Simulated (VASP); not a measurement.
Calculation: PBE GGA, VASP's PBE PAW potentials (set 64) (plane waves; VASP).

VASP input:

**INCAR**
```
ISMEAR=-1
LASPH=T   ! aspherical one-centre terms
GGA=PE   ! PBE
NELM=100   ! most electronic steps
LREAL=F
EDIFF=1E-6
LWAVE=F
ENCUT=300
ALGO=Normal   ! blocked Davidson
SYSTEM=AlRu
SIGMA=0.1
LMAXMIX=4
ISIF=2   ! forces and stress, cell fixed
LCHARG=F
PREC=Accurate
```

File KPOINTS:
```
Automatic mesh
0
Gamma
10 10 10
0 0 0
```

POSCAR:
```
AlRu
3.1644560
  1.0000000000   0.0000000000   0.0000000000
  0.0000000000   1.0000000000   0.0000000000
  0.0000000000   0.0000000000   1.0000000000
Al Ru
1 1
Cart
 -0.0013240000  -0.0033530000  -0.0033540000
  0.5013240000   0.5033530000   0.5033540000
```

POTCAR, in this order: Al Ru_pv (PBE.64 set). Program: vasp_std.

The resulting files:

OSZICAR:
```
       N       E                     dE             d eps       ncg     rms          rms(c)
DAV:   1     0.506738955392E+02    0.50674E+02   -0.76023E+03  8676   0.828E+02
DAV:   2    -0.134916073270E+02   -0.64166E+02   -0.61286E+02  7412   0.235E+02
DAV:   3    -0.145166869578E+02   -0.10251E+01   -0.10046E+01  8000   0.296E+01
DAV:   4    -0.145262022863E+02   -0.95153E-02   -0.95104E-02  8052   0.276E+00
DAV:   5    -0.145263802732E+02   -0.17799E-03   -0.17798E-03  8120   0.335E-01    0.850E+00
DAV:   6    -0.140630716910E+02    0.46331E+00   -0.38360E+00  7092   0.210E+01    0.256E+00
DAV:   7    -0.139397527239E+02    0.12332E+00   -0.46473E-01  7108   0.754E+00    0.152E+00
DAV:   8    -0.139233687267E+02    0.16384E-01   -0.30901E-02  7340   0.177E+00    0.213E-01
DAV:   9    -0.139231507081E+02    0.21802E-03   -0.53315E-04  7872   0.219E-01    0.121E-01
DAV:  10    -0.139231346439E+02    0.16064E-04   -0.63491E-05  7940   0.102E-01    0.798E-03
DAV:  11    -0.139231333035E+02    0.13404E-05   -0.47644E-06  7488   0.254E-02    0.458E-03
DAV:  12    -0.139231327755E+02    0.52807E-06   -0.18566E-07  3652   0.423E-03
   1 F= -.13923133E+02 E0= -.13891976E+02  d E =-.623126E-01
```

**OUTCAR**
```
------------------------ aborting loop because EDIFF is reached ----------------------------------------
  FORCE on cell =-STRESS in cart. coord.  units (eV):
  Direction    XX          YY          ZZ          XY          YZ          ZX
  --------------------------------------------------------------------------------------
  Total       -4.4705287     -4.4723733     -4.4723733      0.0029179      0.0073427      0.0029178
  in kB     -226.0332268   -226.1264916   -226.1264916      0.1475296      0.3712533      0.1475266
  external PRESSURE =    -226.0954034 kB  Pullay stress =       0.0000000 kB
  volume of cell :       31.69
      direct lattice vectors                 reciprocal lattice vectors
     3.164456000  0.000000000  0.000000000     0.316010082  0.000000000  0.000000000
     0.000000000  3.164456000  0.000000000     0.000000000  0.316010082  0.000000000
     0.000000000  0.000000000  3.164456000     0.000000000  0.000000000  0.316010082
 POSITION                                       TOTAL-FORCE (eV/Angst)
 -----------------------------------------------------------------------------------
      3.16027      3.15385      3.15384         0.030114      0.076175      0.076175
      1.58642      1.59284      1.59284        -0.030114     -0.076175     -0.076175
 -----------------------------------------------------------------------------------
    total drift:                                0.000068      0.002125     -0.001817
  FREE ENERGIE OF THE ION-ELECTRON SYSTEM (eV)
  ---------------------------------------------------
  free  energy   TOTEN  =       -13.9231327755 eV

  energy  without entropy=      -13.8608201850  energy(sigma->0) =      -13.89197648
```
(Selected blocks of OUTCAR.)

File OUTCAR:
```
 val. band max:        8.5421199871   @ k =   0.5000  -0.1000   0.1000

 cond. band min:       8.5561068779   @ k =   0.0000  -0.2000   0.1000


 Fermi energy:         8.5484706101

 k-point     1 :       0.0000    0.0000    0.0000
  band No.  band energies     occupation
      1     -33.2030      2.00000
      2     -33.2029      2.00000
      3     -33.2029      2.00000
      4      -0.2077      2.00000
      5       5.7653      2.00000
      6       5.7654      2.00000
      7       8.6432      0.55875
      8       8.6447      0.55287
      9       8.6451      0.55130
     10      13.8326      0.00000
     11      13.8327      0.00000
     12      13.8343      0.00000

 k-point     2 :       0.1000    0.0000    0.0000
  band No.  band energies     occupation
      1     -33.2134      2.00000
      2     -33.2021      2.00000
      3     -33.2020      2.00000
      4      -0.0419      2.00000
      5       5.8000      2.00000
      6       5.8177      2.00000
      7       8.4627      1.40420
      8       8.4644      1.39714
      9       8.6619      0.48657
     10      12.9935      0.00000
     11      14.1539      0.00000
     12      14.1567      0.00000

 k-point     3 :       0.0000    0.1000    0.0000
  band No.  band energies     occupation
      1     -33.2133      2.00000
      2     -33.2021      2.00000
      3     -33.2021      2.00000
      4      -0.0419      2.00000
      5       5.8001      2.00000
      6       5.8176      2.00000
      7       8.4634      1.40159
      8       8.4642      1.39823
      9       8.6616      0.48786
     10      12.9945      0.00000
     11      14.1537      0.00000
     12      14.1554      0.00000

 k-point     4 :       0.2000    0.0000    0.0000
  band No.  band energies     occupation
      1     -33.2405      2.00000
      2     -33.1998      2.00000
      3     -33.1998      2.00000
      4       0.4448      2.00000
      5       5.7996      2.00000
      6       5.9615      2.00000
...
```

At this cut-off the stress carries a Pulay error, which pulls relaxed volumes low.

The structure was generated: AlRu was put into an ordered model structure, which need not be its known phase. The cell was not relaxed at this level. The electron count is odd and the run is not spin-polarised, which forces a metal.
